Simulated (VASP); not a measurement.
# BiCl3 (Pm-3m) in VASP: notebook, part 2 of 2

VASP 6.6.1. The steps go on from the part before.

**4. Single point, PBEsol (38.58 Å³/atom)**

This run uses another cell than the first one, of 38.58 Å³/atom.

File INCAR:

```
SYSTEM = BiCl3
PREC = Accurate
ENCUT = 520
EDIFF = 1E-6
ISMEAR = 0
SIGMA = 0.05
LREAL = .False.
LASPH = .True.
NELM = 60
ALGO = Normal
ISIF = 2
LWAVE = .False.
LCHARG = .False.
GGA = PS
NBANDS = 26
```

File KPOINTS:

```
regular mesh
0
Gamma
  6 6 6
  0 0 0
```

File POSCAR:

```
BiCl3
1.0
    5.3639347775      0.0000000000      0.0000000000
    0.0000000000      5.3639347775      0.0000000000
    0.0000000000      0.0000000000      5.3639347775
Bi Cl
1 3
Direct
    0.0000000000      0.0000000000      0.0000000000
    0.5000000000      0.0000000000      0.0000000000
    0.0000000000      0.0000000000      0.5000000000
    0.0000000000      0.5000000000      0.0000000000
```

Potentials or basis: VASP PAW PBE potentials, release 64 (Bi_d, Cl).

Command:

```sh
$ cat potpaw_PBE.64/Bi_d/POTCAR potpaw_PBE.64/Cl/POTCAR > POTCAR
$ mpirun -np 1 vasp_std > vasp.out
```

OUTCAR:

```text
SYSTEM = BiCl3
   PREC = Accurate
   ENCUT = 520
   EDIFF = 1E-6
   ISMEAR = 0
   LREAL = .False.
   LASPH = .True.
   NELM = 60
   ISIF = 2
   GGA = PS

 ion  position               nearest neighbor table
   1  0.000  0.000  0.000-   2 2.68   3 2.68   4 2.68   3 2.68   4 2.68   2 2.68
   2  0.500  0.000  0.000-   1 2.68   1 2.68
   3  0.000  0.000  0.500-   1 2.68   1 2.68
   4  0.000  0.500  0.000-   1 2.68   1 2.68

  LATTYP: Found a simple cubic cell.
 ALAT       =     5.3639347775

  Lattice vectors:

 A1 = (   5.3639347775,   0.0000000000,   0.0000000000)
 A2 = (   0.0000000000,   5.3639347775,   0.0000000000)
 A3 = (   0.0000000000,   0.0000000000,   5.3639347775)

Analysis of symmetry for initial positions (statically):
=====================================================================
 Subroutine PRICEL returns:
 Original cell was already a primitive cell.

 Routine SETGRP: Setting up the symmetry group for a
 simple cubic supercell.

 Subroutine GETGRP returns: Found 48 space group operations
 (whereof 48 operations were pure point group operations)
[... 163 lines left out ...]

 E-fermi :   0.0078     XC(G=0):  -6.9281

 val. band max:       -0.2345200115   @ k =   0.5000   0.5000   0.5000
 cond. band min:       0.8056985850   @ k =   0.5000   0.5000   0.5000
 fundamental gap:      1.0402185964
 Fermi energy:         0.0077984146

 k-point     1 :       0.0000    0.0000    0.0000
  band No.  band energies     occupation
      1     -23.4074      2.00000
      2     -23.4074      2.00000
      3     -23.3354      2.00000
      4     -23.3354      2.00000
      5     -23.3354      2.00000
      6     -15.5401      2.00000
[... 569 lines left out ...]
     25       9.1722      0.00000
     26       9.6169      0.00000

------------------------ aborting loop because EDIFF is reached ----------------------------------------

  FORCE on cell =-STRESS in cart. coord.  units (eV):
  Direction    XX          YY          ZZ          XY          YZ          ZX
  --------------------------------------------------------------------------------------
  -------------------------------------------------------------------------------------
  Total        0.0098901      0.0098901      0.0098901      0.0000000      0.0000000      0.0000000
  in kB        0.1026738      0.1026738      0.1026738      0.0000000      0.0000000      0.0000000
  external PRESSURE =       0.1026738 kB  Pullay stress =       0.0000000 kB

 VOLUME and BASIS-vectors are now :
 -----------------------------------------------------------------------------
  energy-cutoff  :      520.00
  volume of cell :      154.33
      direct lattice vectors                 reciprocal lattice vectors
     5.363934777  0.000000000  0.000000000     0.186430306  0.000000000  0.000000000
     0.000000000  5.363934777  0.000000000     0.000000000  0.186430306  0.000000000
     0.000000000  0.000000000  5.363934777     0.000000000  0.000000000  0.186430306

 POSITION                                       TOTAL-FORCE (eV/Angst)
 -----------------------------------------------------------------------------------
      0.00000      0.00000      0.00000         0.000000      0.000000      0.000000
      2.68197      0.00000      0.00000         0.000000      0.000000      0.000000
      0.00000      0.00000      2.68197         0.000000      0.000000      0.000000
      0.00000      2.68197      0.00000         0.000000      0.000000      0.000000
 -----------------------------------------------------------------------------------
    total drift:                                0.000000      0.000000     -0.000000

  FREE ENERGIE OF THE ION-ELECTRON SYSTEM (eV)
  ---------------------------------------------------
  free  energy   TOTEN  =       -13.8215167470 eV

  energy  without entropy=      -13.8215167470  energy(sigma->0) =      -13.82151675
```

OSZICAR:

```text
N       E                     dE             d eps       ncg     rms          rms(c)
DAV:   1     0.324647101805E+03    0.32465E+03   -0.16102E+04  1048   0.123E+03
DAV:   2     0.215923979352E+02   -0.30305E+03   -0.28963E+03  1286   0.306E+02
DAV:   3    -0.138478228265E+02   -0.35440E+02   -0.35175E+02  1254   0.119E+02
DAV:   4    -0.149022085056E+02   -0.10544E+01   -0.10520E+01  1260   0.254E+01
DAV:   5    -0.149457348330E+02   -0.43526E-01   -0.43510E-01  1598   0.463E+00    0.637E+00
DAV:   6    -0.139408731560E+02    0.10049E+01   -0.13381E+00  1520   0.927E+00    0.399E+00
DAV:   7    -0.138312453750E+02    0.10963E+00   -0.51446E-01  1508   0.408E+00    0.179E+00
DAV:   8    -0.138231418260E+02    0.81035E-02   -0.82118E-02  1260   0.210E+00    0.269E-01
DAV:   9    -0.138212250713E+02    0.19168E-02   -0.91453E-03  1642   0.818E-01    0.118E-01
DAV:  10    -0.138214497728E+02   -0.22470E-03   -0.16128E-03  1132   0.263E-01    0.746E-02
DAV:  11    -0.138215421788E+02   -0.92406E-04   -0.23145E-04  1252   0.939E-02    0.134E-02
DAV:  12    -0.138215239688E+02    0.18210E-04   -0.20888E-05  1274   0.281E-02    0.577E-03
DAV:  13    -0.138215173383E+02    0.66305E-05   -0.49584E-06  1070   0.142E-02    0.271E-03
DAV:  14    -0.138215167470E+02    0.59124E-06   -0.41889E-07   866   0.559E-03
   1 F= -.13821517E+02 E0= -.13821517E+02  d E =-.823269E-14
```

stdout:

```text
POSCAR found type information on POSCAR BiCl
 POSCAR found :  2 types and       4 ions
 scaLAPACK will be used
 -----------------------------------------------------------------------------
|                                                                             |
|                                                                             |
|     You enforced a specific xc type in the INCAR file but a different       |
|     I HOPE YOU KNOW WHAT YOU ARE DOING!                                     |
|                                                                             |
 -----------------------------------------------------------------------------

 LDA part: xc-table for (Slater+PW92), standard interpolation
 POSCAR, INCAR and KPOINTS ok, starting setup
 FFT: planning ... GRIDC
 FFT: planning ... GRID_SOFT
 FFT: planning ... GRID
 WAVECAR not read
 entering main loop
```

Run time: 35 s. Hardware: 1 thread of Intel Xeon 6975P-C (Granite Rapids), shared host; peak memory 0.26 GiB.

What came out:

```yaml
Free_energy: -13.8215 eV
Pressure: 0.0 GPa
Band_gap_on_the_k_mesh: 1.04 eV
```

Caveat: the PAW data sets were made with another functional, which shifts forces and pressure a little; spin-orbit coupling is left out, which moves the levels of the heavy elements. A k mesh can miss the band edges.

**5. Single point, PBEsol (39.35 Å³/atom)**

This run uses another cell than the first one, of 39.35 Å³/atom.

File INCAR:

```
  ALGO = Normal
  EDIFF = 1E-6
  ENCUT = 520
  GGA = PS
  ISIF = 2
  ISMEAR = 0
  LASPH = T
  LCHARG = F
  LREAL = F
  LWAVE = F
  NBANDS = 26
  NELM = 100
  PREC = Accurate
  SIGMA = 0.05
```

File KPOINTS:

```
k-points
0
Gamma
  6 6 6
```

File POSCAR:

```
BiCl3
1.0
    5.3994585596      0.0000000000      0.0000000000
    0.0000000000      5.3994585596      0.0000000000
    0.0000000000      0.0000000000      5.3994585596
Bi Cl
1 3
Direct
    0.0000000000      0.0000000000      0.0000000000
    0.5000000000      0.0000000000      0.0000000000
    0.0000000000      0.0000000000      0.5000000000
    0.0000000000      0.5000000000      0.0000000000
```

Command:

```sh
$ cat potpaw_PBE.64/Bi_d/POTCAR potpaw_PBE.64/Cl/POTCAR > POTCAR
$ mpirun -np 1 vasp_std > vasp.out
```

It took 33 s on 1 thread of Intel Xeon 6975P-C (Granite Rapids), shared host; peak memory 0.26 GiB.

Results (log left out):

```yaml
Free_energy: -13.8161 eV
Pressure: -0.7 GPa
Band_gap_on_the_k_mesh: 1.10 eV
```

Levels at points of the mesh, in eV from the valence-band top:
```csv
k point,band 14,band 15,band 16,band 17,band 18,band 19,band 20,band 21,band 22,band 23
"(0.00, 0.00, 0.00)",-1.69,-1.69,-1.65,-1.65,-1.65,5.44,6.00,6.00,6.00,7.37
"(0.50, 0.00, 0.00)",-1.85,-1.73,-1.67,-1.67,-1.61,2.22,5.41,5.41,7.07,7.13
"(0.50, 0.50, 0.00)",-2.12,-1.84,-1.84,-1.15,-0.80,1.70,1.70,4.92,7.73,8.38
"(0.50, 0.50, 0.50)",-2.48,-1.15,-1.15,-1.15,0.00,1.10,1.10,1.10,6.79,9.51
```

Caveat: the PAW data sets were made with another functional, which shifts forces and pressure a little; spin-orbit coupling is left out, which moves the levels of the heavy elements. A k mesh can miss the band edges.

**6. Single point, PBEsol (40.11 Å³/atom)**

This run uses another cell than the first one, of 40.11 Å³/atom.

File INCAR:

```
PREC = Accurate ; ENCUT = 520
EDIFF = 1E-7 ; ISMEAR = 0
SIGMA = 0.05 ; LREAL = F
LASPH = T ; NELM = 60
ALGO = Normal ; ISIF = 2
LWAVE = F ; LCHARG = T
GGA = PS ; LELF = T
LVHAR = T ; NBANDS = 26
```

File KPOINTS:

```
Automatic mesh
0
Gamma
  6 6 6
```

File POSCAR:

```
BiCl3
1.0
    5.4338887441      0.0000000000      0.0000000000
    0.0000000000      5.4338887441      0.0000000000
    0.0000000000      0.0000000000      5.4338887441
Bi Cl
1 3
Direct
    0.0000000000      0.0000000000      0.0000000000
    0.5000000000      0.0000000000      0.0000000000
    0.0000000000      0.0000000000      0.5000000000
    0.0000000000      0.5000000000      0.0000000000
```

Potentials or basis: VASP PAW PBE potentials, release 64 (Bi_d, Cl).

Command:

```sh
$ cat potpaw_PBE.64/Bi_d/POTCAR potpaw_PBE.64/Cl/POTCAR > POTCAR
$ mpirun -np 1 vasp_std > vasp.out
```

It took 38 s on 1 thread of Intel Xeon 6975P-C (Granite Rapids), shared host; peak memory 0.26 GiB.

It converged, with:

```yaml
Free_energy: -13.7987 eV
Pressure: -1.3 GPa
Band_gap_on_the_k_mesh: 1.16 eV
```

Levels at points of the mesh, in eV from the valence-band top:
```csv
k point,band 14,band 15,band 16,band 17,band 18,band 19,band 20,band 21,band 22,band 23
"(0.00, 0.00, 0.00)",-1.55,-1.55,-1.51,-1.51,-1.51,5.57,5.93,5.93,5.93,7.49
"(0.50, 0.00, 0.00)",-1.70,-1.58,-1.53,-1.53,-1.53,2.24,5.39,5.39,7.18,7.24
"(0.50, 0.50, 0.00)",-1.96,-1.69,-1.69,-1.03,-0.76,1.74,1.74,4.92,7.84,8.48
"(0.50, 0.50, 0.50)",-2.35,-1.03,-1.03,-1.03,0.00,1.16,1.16,1.16,6.94,9.61
```

Caveat: the PAW data sets were made with another functional, which shifts forces and pressure a little; spin-orbit coupling is left out, which moves the levels of the heavy elements. A k mesh can miss the band edges.

**7. Summary**

```csv
cell,gap on the mesh (eV),pressure (GPa)
"a = 5.291 Å, 4 atoms",0.89,1.6
"a = 5.328 Å, 4 atoms",0.97,0.8
"a = 5.364 Å, 4 atoms",1.04,0.0
"a = 5.399 Å, 4 atoms",1.10,-0.7
"a = 5.434 Å, 4 atoms",1.16,-1.3
```

Alike in all rows: task single point; level PBEsol; potentials or basis VASP PAW PBE potentials, release 64 (Bi_d, Cl); no spin polarisation; k mesh 6 × 6 × 6; cutoff (eV) 520; smearing gaussian 0.05 eV.

Caveats: the PAW data sets were made with another functional, which shifts forces and pressure a little; spin-orbit coupling is left out, which moves the levels of the heavy elements.

Total energies depend on the potentials used, so only differences within one code and one set of settings carry meaning.
